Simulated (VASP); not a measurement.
The input files of a VASP run:

**KPOINTS**
```
Automatic mesh
0
Gamma
10 10 5
0 0 0
```

INCAR:
```
SYSTEM = Sc
PREC = Accurate
ENCUT = 400
EDIFF = 1E-6
NELM = 100
ALGO = Normal
LREAL = .FALSE.
LASPH = .TRUE.
ISMEAR = 1
SIGMA = 0.1
GGA = PE
LMAXMIX = 4
LWAVE = .FALSE.
LCHARG = .FALSE.
ISIF = 2
IBRION = 2
NSW = 40
EDIFFG = -0.01
```

File POSCAR:
```
Sc
1
    1.6550000000    -2.8665440000     0.0000000000
    1.6550000000     2.8665440000     0.0000000000
    0.0000000000     0.0000000000     5.2700000000
Sc
2
Selective dynamics
Direct
  0.3608654730   0.7116420799   0.2500000000 F F F
  0.6666670000   0.3333330000   0.7500000000 F F F
```

POTCAR, in this order: Sc_sv (PBE.64 set). Program: vasp_std.

What happens when VASP runs on this input?

There is a fault: selective dynamics freezes every atom. The run ends without an error. Against the sound run, the energy per atom (σ→0) rises by 0.004 eV/atom; the pressure goes up by 0.04 GPa; the largest force increases by 0.155 eV/Å.

standard output:
```
 POSCAR found type information on POSCAR Sc
 POSCAR found :  1 types and       2 ions
 Reading from existing POTCAR
 Reading from existing POTCAR
 LDA part: xc-table for (Slater+PW92), standard interpolation
 POSCAR, INCAR and KPOINTS ok, starting setup
 WAVECAR not read
 entering main loop
       N       E                     dE             d eps       ncg     rms          rms(c)
DAV:   1     0.345209383909E+03    0.34521E+03   -0.99221E+03  4696   0.127E+03
DAV:   2     0.534527087088E+01   -0.33986E+03   -0.33497E+03  6426   0.660E+02
DAV:   3    -0.135517591072E+02   -0.18897E+02   -0.18405E+02  7736   0.168E+02
DAV:   4    -0.138959787973E+02   -0.34422E+00   -0.33038E+00  7215   0.208E+01
DAV:   5    -0.139021004039E+02   -0.61216E-02   -0.60965E-02  7845   0.255E+00    0.750E+00
DAV:   6    -0.126490397510E+02    0.12531E+01   -0.29378E+00  5877   0.221E+01    0.224E+00
DAV:   7    -0.124882174168E+02    0.16082E+00   -0.73752E-01  6157   0.100E+01    0.893E-01
DAV:   8    -0.124782896699E+02    0.99277E-02   -0.33659E-02  6465   0.270E+00    0.264E-01
DAV:   9    -0.124764068706E+02    0.18828E-02   -0.10778E-02  6146   0.123E+00    0.236E-02
DAV:  10    -0.124764232759E+02   -0.16405E-04   -0.15162E-04  7785   0.186E-01    0.809E-03
DAV:  11    -0.124764198944E+02    0.33815E-05   -0.24960E-06  4794   0.197E-02    0.278E-03
DAV:  12    -0.124764218046E+02   -0.19102E-05   -0.88442E-07  4545   0.152E-02    0.121E-03
DAV:  13    -0.124764214687E+02    0.33593E-06   -0.13569E-07  3446   0.728E-03
   1 F= -.12476421E+02 E0= -.12475755E+02  d E =-.124764E+02
 curvature:   0.00 expect dE= 0.000E+00 dE for cont linesearch  0.000E+00
 trial: gam= 0.00000 g(F)=  0.000E+00 g(S)=  0.000E+00 ort = 0.000E+00 (trialstep = 0.100E+01)
 search vector abs. value=  0.100E-09
 reached required accuracy - stopping structural energy minimisation
```

**OUTCAR**
```
------------------------ aborting loop because EDIFF is reached ----------------------------------------
  FORCE on cell =-STRESS in cart. coord.  units (eV):
  Direction    XX          YY          ZZ          XY          YZ          ZX
  --------------------------------------------------------------------------------------
  Total       -0.0337696     -0.1461104     -0.5069625      0.1460252      0.0000000      0.0000000
  in kB       -1.0820298     -4.6816015    -16.2438599      4.6788709      0.0000000      0.0000000
  external PRESSURE =      -7.3358304 kB  Pullay stress =       0.0000000 kB
  volume of cell :       50.00
      direct lattice vectors                 reciprocal lattice vectors
     1.655000000 -2.866544000  0.000000000     0.302114804 -0.174426068  0.000000000
     1.655000000  2.866544000  0.000000000     0.302114804  0.174426068  0.000000000
     0.000000000  0.000000000  5.270000000     0.000000000  0.000000000  0.189753321
 POSITION                                       TOTAL-FORCE (eV/Angst)
 -----------------------------------------------------------------------------------
      1.77500      1.00552      1.31750        -0.144169     -0.062763      0.000000
      1.65500     -0.95552      3.95250         0.144169      0.062763     -0.000000
 -----------------------------------------------------------------------------------
    total drift:                                0.000004     -0.000002      0.000000
  FREE ENERGIE OF THE ION-ELECTRON SYSTEM (eV)
  ---------------------------------------------------
  free  energy   TOTEN  =       -12.4764214687 eV

  energy  without entropy=      -12.4744224971  energy(sigma->0) =      -12.47575514

 reached required accuracy - stopping structural energy minimisation
```
(Selected blocks of OUTCAR.)

To mend it, correct POSCAR.
POSCAR:
```
Sc
1
    1.6550000000    -2.8665440000     0.0000000000
    1.6550000000     2.8665440000     0.0000000000
    0.0000000000     0.0000000000     5.2700000000
Sc
2
Direct
  0.3608654730   0.7116420799   0.2500000000
  0.6666670000   0.3333330000   0.7500000000
```
The mended run (PBE GGA, plane waves, VASP's PBE PAW potentials (set 64)) converges, and its OSZICAR ends with
```
   5 F= -.12485909E+02 E0= -.12484608E+02  d E =-.948797E-02
```

The compound is Sc in the hcp structure. The cell was not relaxed at this level, atoms are displaced from their ideal sites.
